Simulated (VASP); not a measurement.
OSZICAR of a VASP run on Cs (bcc):

### OSZICAR
```
       N       E                     dE             d eps       ncg     rms          rms(c)
DAV:   1     0.489053105441E+02    0.48905E+02   -0.27242E+03   272   0.651E+02
DAV:   2     0.297704937095E+01   -0.45928E+02   -0.45481E+02   368   0.119E+02
DAV:   3    -0.796388810734E+00   -0.37734E+01   -0.37706E+01   272   0.415E+01
DAV:   4    -0.843902630848E+00   -0.47514E-01   -0.47510E-01   504   0.563E+00
DAV:   5    -0.843935995708E+00   -0.33365E-04   -0.33365E-04   336   0.948E-02    0.135E-01
DAV:   6    -0.844267811337E+00   -0.33182E-03   -0.15528E-03   480   0.226E-01    0.907E-02
DAV:   7    -0.845109471559E+00   -0.84166E-03   -0.36565E-03   376   0.359E-01    0.383E-02
DAV:   8    -0.845220957623E+00   -0.11149E-03   -0.14717E-04   368   0.934E-02    0.420E-03
DAV:   9    -0.845222607549E+00   -0.16499E-05   -0.34654E-06   504   0.111E-02    0.277E-03
DAV:  10    -0.845221916799E+00    0.69075E-06   -0.85070E-07   424   0.526E-03
   1 F= -.84522192E+00 E0= -.84353699E+00  d E =-.505478E-02
```

Problem. Which electronic solver shows in the log?

Solution. It is blocked Davidson (ALGO = Normal, or the opening steps of other solvers). The INCAR had ALGO = Normal.

Problem. Can the final energy be trusted as converged?

Solution. Self-consistency was reached. It stopped with EDIFF = 1E-6, NELM = 100 (PBE GGA, plane waves, VASP's PBE PAW potentials (set 64)).

The compound is Cs in the bcc structure. The cell was not relaxed at this level, and its lattice is strained from cubic to body-centred orthorhombic, with one atom per primitive cell. The run is one of a series of settings (KGAMMA = .FALSE., KSPACING = 0.4, KPOINTS file removed against the base run), some of them coarse on purpose.
